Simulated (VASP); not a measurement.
An input for the unnamed code (written as the equivalent of a VASP run, and not itself run):

Unnamed-code input:
```yaml
crystal:
  lattice:
    - [4.5954500, 0.0000000, 0.0000000]
    - [0.0000000, 4.5954500, 0.0000000]
    - [0.0000000, 0.0000000, 4.5954500]
  atoms:
    - { symbol: Cs, position: [0.0000000, 0.0000000, 0.0000000] }
    - { symbol: Hg, position: [0.5000000, 0.5000000, 0.5000000] }
    - { symbol: F, position: [0.0000000, 0.5000000, 0.5000000] }
    - { symbol: F, position: [0.5000000, 0.0000000, 0.5000000] }
    - { symbol: F, position: [0.5000000, 0.5000000, 0.0000000] }
kpoints:
  mp_grid: { grid: [5, 5, 5] }
hamiltonian:
  xc: pbe
  pseudopotentials: { kind: paw }
scf:
  occupations: { method: gaussian, width: 0.05 }
  max_iter: 100
output: { forces: true, stress: true, eigenvalues: true }
```

Task: Write the VASP files for the same calculation (PBE).

Result: This is not unique; one that fits is 
### INCAR
```
SYSTEM = CsHgF3
PREC = Accurate
ENCUT = 520
EDIFF = 1E-6
NELM = 100
ALGO = Normal
LREAL = .FALSE.
LASPH = .TRUE.
ISMEAR = 0
SIGMA = 0.05
GGA = PE
LMAXMIX = 6
LWAVE = .FALSE.
LCHARG = .FALSE.
ISIF = 2
```

POSCAR:
```
CsHgF3
1
    4.5954500000     0.0000000000     0.0000000000
    0.0000000000     4.5954500000     0.0000000000
    0.0000000000     0.0000000000     4.5954500000
Cs Hg F
1 1 3
Direct
  0.0000000000   0.0000000000   0.0000000000
  0.5000000000   0.5000000000   0.5000000000
  0.0000000000   0.5000000000   0.5000000000
  0.5000000000   0.0000000000   0.5000000000
  0.5000000000   0.5000000000   0.0000000000
```

### KPOINTS
```
Automatic mesh
0
Gamma
5 5 5
0 0 0
```

POTCAR, in this order: Cs_sv Hg F (PBE.64 set). Program: vasp_std.

The two are equivalent in intent, not identical: each code has its own PAW files, so the cut-off isn't converted (ENCUT is set for VASP's; basis.ecutwfc is left out, and the unnamed code then takes the one that its files recommend); the unnamed code stops its SCF on the density residual and VASP on the energy change (EDIFF).

The structure comes from a computed database's CsHgF3 entry (Pm-3m); how it stands against other phases isn't given here. The cell was not relaxed at this level.
